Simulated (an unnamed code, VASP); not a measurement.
# HfS2: VASP beside the unnamed code, part 2 of 2

Wanted: the spread between two codes on one cell, functional and k mesh. The structure shown is the end of the unnamed-code relaxation below.

VASP 6.6.1 and the unnamed code.

So far: Set-up; the unnamed code: relaxation, PBE with D3(BJ); VASP: single point, PBE with D3(BJ), pair 1; Differences.

**5. The unnamed code: relaxation, PBE with D3(BJ)**

Level of this step: the unnamed code beside VASP: Kohn-Sham DFT, plane waves, PBE with D3(BJ) (unnamed code).

This run makes the geometry at which the two programs are then compared.

The structure compared here is the end of the unnamed-code relaxation.

Input file input.yaml:

```yaml
crystal:
  lattice:
    - [3.63, 0.0, 0.0]
    - [-1.815, 3.14367, 0.0]
    - [0.0, 0.0, 18.9]
  atoms:
    - { symbol: Hf, position: [0.0, 0.0, 0.5] }
    - { symbol: S, position: [0.333333, 0.666667, 0.57672] }
    - { symbol: S, position: [0.666667, 0.333333, 0.42328] }
  periodic: [true, true, false]
kpoints:
  mp_grid: { grid: [9, 9, 1] }
hamiltonian:
  xc: pbe
  dispersion: d3bj
  pseudopotentials: { kind: paw, paw: { folder: soft_1 } }
scf:
  occupations: { method: gaussian, width: 0.02 }
output:
  forces: true
  stress: true
  eigenvalues: true
relax:
  adjacent_minimum: "off"
  f_tol: 0.004
  max_steps: 80
  cell: { stress_2d_tol: 0.01 }
```

Command:

```console
$ dft run input.yaml --threads 8 --pin off --max-ram 20480MiB --backend cpu --events-out ev --progress --plain --runs-dir out
```

Numbers of over 12 decimals in the logs are rounded to 6 here.

The program printed:

```text
[...]
--- Band table (eV; the first three rows and the last of 12) ---
[...]
--- Relaxed structure (4 steps of the walk, 3 accepted, 1 SCFs on fresh bases) ---
[...]
cell:  # Å, volume = 335.6019 Å³
    - [3.618269, 0, 0]
    - [-1.809134, 3.133513, 0]
    - [0, 0, 29.600032]
  atoms:
    - { symbol: Hf, position: [0, 0, 0.319256] }
    - { symbol: S, position: [0.333333, 0.666667, 0.368427] }
    - { symbol: S, position: [0.666667, 0.333333, 0.270086] }
[key lines of the parts left out:]
SCF converged after 10 iterations
Free energy (F): -17531.726833 eV
Fermi energy:    -5.721306 eV
P = ½ c Tr σ = -0.0017 N/m
```

Wall time 6.1 s (8 threads of Arm Neoverse V1, shared host); peak memory 0.8 GiB.

**6. VASP: single point, PBE with D3(BJ), pair 2**

The same cell, functional, mesh and smearing now go to VASP, with its own data sets.

Input file INCAR:

```
SYSTEM = HfS2
PREC = Accurate
ENCUT = 400
EDIFF = 1E-06
NELM = 120
ISMEAR = 0
SIGMA = 0.02
LREAL = .FALSE.
ALGO = Normal
GGA = PE
IVDW = 12
NBANDS = 17
LASPH = .TRUE.
LORBIT = 11
LWAVE = .FALSE.
LCHARG = .FALSE.
ISIF = 2
LDIPOL = .TRUE.
IDIPOL = 3
DIPOL = 0.5 0.5 0.319
LVHAR = .TRUE.
GGA_COMPAT = .FALSE.
EFERMI = MIDGAP
NELMDL = -8
KPAR = 2
```

Input file POSCAR:

```
HfS2
1.0
    3.6182687163      0.0000000000      0.0000000000
   -1.8091343582      3.1335126260      0.0000000000
    0.0000000000      0.0000000000     29.6000320000
Hf S
1 2
Direct
    0.0000000000      0.0000000000      0.3192564116
    0.3333333333      0.6666666667      0.3684270214
    0.6666666667      0.3333333333      0.2700858018
```

Input file KPOINTS:

```
Automatic mesh
0
Gamma
9 9 1
0 0 0
```

The projector-augmented-wave data sets are Hf_pv and S (PBE family, release 64).

Command:

```console
$ mpirun -np 2 vasp_std
```

The program printed:

```text
[... set-up lines as in an earlier step ...]
 entering main loop
       N       E                     dE             d eps       ncg     rms          rms(c)
DAV:   1     0.995402123893E+02    0.99540E+02   -0.83232E+03   512   0.746E+02
DAV:   2    -0.119375265318E+02   -0.11148E+03   -0.10736E+03   568   0.159E+02
[... 23 cycles as in an earlier step ...]
   1 F= -.23603565E+02 E0= -.23603565E+02  d E =0.000000E+00
```

OUTCAR, selected parts (step 6):

```text
 Edisp (eV)   -0.68528

[... 6 parts as in an earlier step ...]

[... 1 further part left out ...]
[key lines of the parts left out:]
E-fermi :  -3.8213
```

The run ends at a pressure of -0.12 GPa, with forces up to 0.065 eV/Å.

**7. Comparison**

What differs besides the data sets and the points named for the pairs above, as far as they apply: the data sets hold 38 valence electrons in the unnamed code (on its PAW soft_1 files) and 22 in VASP; the unnamed code takes its cutoff from its data sets, VASP runs at 400 eV. Total energies have different zeros and are not compared.

Both answers:

```csv
quantity,unnamed code,VASP,difference
gap on the k mesh (eV),1.230,1.246,-0.016
```

Forces (eV/Å; atoms numbered as in POSCAR):

| atom | unnamed code x, y, z | VASP x, y, z |
| --- | --- | --- |
| Hf1 | 0.000, 0.000, 0.000 | 0.000, 0.000, 0.000 |
| S2 | 0.000, 0.000, 0.000 | 0.000, 0.000, -0.065 |
| S3 | 0.000, 0.000, 0.000 | 0.000, 0.000, 0.065 |

The forces differ by 31 meV/Å r.m.s., where the r.m.s. force is 0.000 eV/Å in the unnamed code and 0.031 eV/Å in VASP: the atoms lie near their places of rest in the unnamed code, so a percentage would say little (all taken over all components). A gap on the mesh is an upper bound, since the band edges may lie between its points; neither run holds spin-orbit coupling, which can move the band edges of a compound of Hf. Where the cell holds vacuum, a pressure given here is an average over it and none of the material.

**8. The unnamed code: relaxation, PBE with D3(BJ)**

This run makes the geometry at which the two programs are then compared. This pair takes another cell of the material, with 6 atoms against 3 for the pair before.

The structure compared here is the end of the unnamed-code relaxation.

input.yaml, the sections that differ from step 5:

```yaml
crystal:
  lattice:
    - [3.6122586435, 0.0, 0.0]
    - [-1.8061293218, 3.1283077503, 0.0]
    - [0.0, 0.0, 41.300032]
  atoms:
    - { symbol: Hf, position: [0.0, 0.0, 0.2295660142] }
    - { symbol: S, position: [0.3333333333, 0.6666666667, 0.2647865379] }
    - { symbol: S, position: [0.6666666667, 0.3333333333, 0.1942684697] }
    - { symbol: Hf, position: [0.0, 0.0, 0.3697071292] }
    - { symbol: S, position: [0.3333333333, 0.6666666667, 0.4050046737] }
    - { symbol: S, position: [0.6666666667, 0.3333333333, 0.3344866055] }
  periodic: [true, true, false]
scf:
  occupations: { method: fixed }
relax:
  adjacent_minimum: "off"
  f_tol: 0.001
  max_steps: 60
  cell: { stress_2d_tol: 0.002 }
# kpoints, hamiltonian, output: as in step 5
```

Command:

```console
$ dft run input.yaml --threads 8 --pin off --max-ram 20480MiB --backend cpu --events-out ev --progress --plain --runs-dir out
```

The program printed:

```text
[...]
Crystal: 6 atoms, lattice volume = 466.701 Å³
Basis set: ecut = 420 eV, 9007 PW (Γ), exchange–correlation on 50×50×576 points (8 copies of the dense FFT grid, shifted against one another)
Bands: 46, of which v1, the nominal top of the filled ones, is band 38 counted from 1 (37 counted from 0)
Symmetry: 12 space group operations
[...]
k-points: 12 of 81
[...]
cell:  # Å, volume = 466.7010 Å³
    - [3.612259, 2.8867501604487137e-11, 0.0]
    - [-1.806129, 3.128308, 0.0]
    - [0.0, 0.0, 41.300032]
  atoms:
    - { symbol: Hf, position: [0.0, 0.0, 0.229566] }
    - { symbol: S, position: [0.333333, 0.666667, 0.2647865379] }
    - { symbol: S, position: [0.666667, 0.333333, 0.1942684697] }
    - { symbol: Hf, position: [0.0, 0.0, 0.369707] }
    - { symbol: S, position: [0.333333, 0.666667, 0.405005] }
    - { symbol: S, position: [0.666667, 0.333333, 0.334487] }
[key lines of the parts left out:]
SCF converged after 10 iterations
Free energy (F): -35063.718356 eV
Fermi energy:    -6.315169 eV
P = ½ c Tr σ = 0.0006 N/m
```

The job ended after 7.7 s (8 threads of Arm Neoverse V1, shared host; peak memory 1.4 GiB).

**9. VASP: single point, PBE with D3(BJ), pair 3**

The same cell, functional and mesh now go to VASP, with its own data sets.

INCAR: that of step 6 with these lines changed.

```diff
@@ -6,3 +6,3 @@
 ISMEAR = 0
-SIGMA = 0.02
+SIGMA = 0.01
 LREAL = .FALSE.
@@ -11,3 +11,3 @@
 IVDW = 12
-NBANDS = 17
+NBANDS = 28
 LASPH = .TRUE.
@@ -19,3 +19,3 @@
 IDIPOL = 3
-DIPOL = 0.5 0.5 0.319
+DIPOL = 0.5 0.5 0.3
 LVHAR = .TRUE.
```

Input file POSCAR:

```
HfS2
1.0
    3.6122586435      0.0000000000      0.0000000000
   -1.8061293218      3.1283077503      0.0000000000
    0.0000000000      0.0000000000     41.3000320000
Hf S
2 4
Direct
    0.0000000000      0.0000000000      0.2295660142
    0.0000000000      0.0000000000      0.3697071292
    0.3333333333      0.6666666667      0.2647865379
    0.6666666667      0.3333333333      0.1942684697
    0.3333333333      0.6666666667      0.4050046737
    0.6666666667      0.3333333333      0.3344866055
```

KPOINTS is that of step 6.

Command:

```console
$ mpirun -np 2 vasp_std
```

The program printed:

```text
[banner, memory and clock lines left out]
running    2 mpi-ranks, on    1 nodes
[...]
LDA part: xc-table for (Slater+PW92), standard interpolation
 POSCAR, INCAR and KPOINTS ok, starting setup
[...]
entering main loop
       N       E                     dE             d eps       ncg     rms          rms(c)
DAV:   1     0.264516722171E+03    0.26452E+03   -0.16949E+04   856   0.962E+02
DAV:   2    -0.136051352824E+02   -0.27812E+03   -0.27389E+03   944   0.217E+02
DAV:   3    -0.483982758059E+02   -0.34793E+02   -0.34594E+02   792   0.757E+01
DAV:   4    -0.493793123077E+02   -0.98104E+00   -0.97751E+00   872   0.147E+01
[...]
DAV:  25    -0.457844709998E+02   -0.72020E-05   -0.19680E-07   432   0.914E-04    0.130E-03
DAV:  26    -0.457844740136E+02   -0.30138E-05   -0.67713E-08   384   0.612E-04    0.119E-03
DAV:  27    -0.457844745437E+02   -0.53017E-06   -0.15555E-08   336   0.313E-04
   1 F= -.47472070E+02 E0= -.47472070E+02  d E =0.000000E+00
```

OUTCAR, selected parts (step 9):

```text
 Edisp (eV)   -1.68760

  Total      -0.50969    -0.50969    -0.42930     0.00000     0.00000     0.00000
  in kB      -1.74976    -1.74976    -1.47377     0.00000     0.00000     0.00000
  external pressure =       -1.66 kB  Pullay stress =        0.00 kB

 POSITION                                       TOTAL-FORCE (eV/Angst)
 -----------------------------------------------------------------------------------
      0.00000      0.00000      9.48108        -0.000000      0.000000     -0.001086
      0.00000      0.00000     15.26892        -0.000000      0.000000      0.001086
     -0.00000      2.08554     10.93569         0.000000      0.000000     -0.065714
      1.80613      1.04277      8.02329        -0.000000      0.000000      0.065600
     -0.00000      2.08554     16.72671         0.000000     -0.000000     -0.065600
      1.80613      1.04277     13.81431         0.000000      0.000000      0.065714
 -----------------------------------------------------------------------------------
    total drift:                               -0.000000      0.000000     -0.000121

  FREE ENERGIE OF THE ION-ELECTRON SYSTEM (eV)
  ---------------------------------------------------
  free  energy   TOTEN  =       -47.4720704209 eV

  energy  without entropy=      -47.4720704209  energy(sigma->0) =      -47.47207042

[... 3 further parts left out ...]
[key lines of the parts left out:]
E-fermi :  -3.0039
```

The run ends at a pressure of -0.17 GPa, with forces up to 0.066 eV/Å.

**10. Side by side**

What differs besides the data sets and the points named for the pairs above, as far as they apply: the data sets hold 76 valence electrons in the unnamed code (on its PAW soft_1 files) and 44 in VASP. Total energies have different zeros and are not compared.

Both answers:

```csv
quantity,unnamed code,VASP,difference
gap on the k mesh (eV),1.150,1.167,-0.017
```

Forces (eV/Å; atoms numbered as in POSCAR):

```csv
atom,"unnamed code x, y, z","VASP x, y, z"
Hf1,"0.000, 0.000, 0.000","0.000, 0.000, -0.001"
Hf2,"0.000, 0.000, 0.000","0.000, 0.000, 0.001"
S3,"0.000, 0.000, 0.000","0.000, 0.000, -0.066"
S4,"0.000, 0.000, 0.001","0.000, 0.000, 0.066"
S5,"0.000, 0.000, -0.001","0.000, 0.000, -0.066"
S6,"0.000, 0.000, 0.000","0.000, 0.000, 0.066"
```

The forces differ by 31 meV/Å r.m.s., where the r.m.s. force is 0.000 eV/Å in the unnamed code and 0.031 eV/Å in VASP: the atoms lie near their places of rest in the unnamed code, so a percentage would say little (all taken over all components). A gap on the mesh is an upper bound, since the band edges may lie between its points; neither run holds spin-orbit coupling, which can move the band edges of a compound of Hf. Where the cell holds vacuum, a pressure given here is an average over it and none of the material.

**11. Results**

| Property | Result |
| --- | --- |
| r.m.s. force difference (single point, PBE with D3(BJ), pair 1) | 31 meV/Å |
| r.m.s. force difference (single point, PBE with D3(BJ), pair 2) | 31 meV/Å |
| r.m.s. force difference (single point, PBE with D3(BJ), pair 3) | 31 meV/Å |

What this shows: The r.m.s. force difference is 31 meV/Å (single point, PBE with D3(BJ), pair 3), beyond the 12 meV/Å picked in this series as the mark of a large difference. The data sets hold unlike numbers of valence electrons (38 in the unnamed code and 22 in VASP and 76 in the unnamed code and 44 in VASP), so part of the differences may come from the potentials. What causes the difference of the single point, PBE with D3(BJ), pair 1 pair stays open here. What causes the difference of the single point, PBE with D3(BJ), pair 2 pair stays open here. What causes the difference of the single point, PBE with D3(BJ), pair 3 pair stays open here. Pairs 1 and 2 hold one cell, so they aren't independent. 5 further pairs of this series are not shown here. How closely two codes agree says nothing of how well the functional describes the real material.

[Lines on the potential files, build, host, timing and source positions are cut from VASP's logs without a mark.]

[Logs are printed without paths, hosts, clocks, repeated set-up lines and the standing remarks that a program may print on its own settings, such as how far it seeks lower states.]

[Hosts, paths, dates, database ids (printed as entryN), source tags and the programs' standing remarks are cut or masked in the printed files.]

[VASP runs that did not converge can be left out without a line of their own.]
